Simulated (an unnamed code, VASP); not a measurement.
# CeC: VASP beside the unnamed code

Contents of INCAR:

```
SYSTEM = CeC
  PREC = Accurate
  ENCUT = 520
  EDIFF = 1E-6
  ISMEAR = 0
  SIGMA = 0.05
  LREAL = .FALSE.
  LASPH = .TRUE.
  NELM = 100
  ALGO = Normal
  ISIF = 2
  LWAVE = .FALSE.
  LCHARG = .FALSE.
  GGA = PS
  NBANDS = 15
```

File KPOINTS:

```
regular mesh
0
G
  10 10 10
  0 0 0
```

Contents of POSCAR:

```
CeC
1.0
    3.0552484949      0.0000000000      0.0000000000
    0.0000000000      3.0552484949     -0.0152762425
    0.0000000000     -0.0152762425      3.0552484949
Ce C
1 1
Direct
    0.0000000000      0.0000000000      0.0000000000
    0.5000000000      0.5000000000      0.5000000000
```

Input for the unnamed code:

```yaml
crystal:
  lattice:
    - [3.0552484949, 0.0, 0.0]
    - [0.0, 3.0552484949, -0.0152762425]
    - [0.0, -0.0152762425, 3.0552484949]
  atoms:
    - { symbol: Ce, position: [0.0, 0.0, 0.0] }
    - { symbol: C, position: [0.5, 0.5, 0.5] }
basis:
  ecutwfc: 420
  ecutrho_ratio: 4
kpoints:
  mp_grid: { grid: [10, 10, 10] }
hamiltonian:
  xc: pbesol
scf:
  occupations: { method: gaussian, width: 0.05 }
output:
  forces: true
  stress: true
  eigenvalues: true
```

Change from the starting cell: strain e4 = -0.01, atoms carried along.

Alike in both runs: task single point; functional PBEsol; k mesh 10 × 10 × 10; occupations gaussian, width 0.05 eV; no spin polarisation.

|  | VASP | unnamed code |
| --- | --- | --- |
| version | VASP 6.6.1 | unnamed code |
| potentials or method | VASP PAW PBE potentials, release 64 (Ce, C) | scalar-relativistic, plane waves, PAW |
| plane-wave cutoff (eV) | 520 | 420 |
| valence electrons in the cell | 16 | 16 |

```csv
,VASP,unnamed code,unnamed code less VASP
gap on the k mesh at the Fermi level (eV),none,none,-
pressure (GPa),0.0,0.0,+0.05
largest component of the traceless stress (GPa),1.21,1.21,-0.007
```

A gap of «none» marks a metal or a gap that the smearing closes.

Caveats: the PAW data sets were made with another functional, which shifts forces and pressure a little (VASP); without U or exact exchange the f levels are misplaced, which can close gaps and shift moments and volumes. Spin polarisation is off, so any magnetic state and its effect on volume and gap are missing. The runs have no spin-orbit coupling, so splittings on Ce are missing.
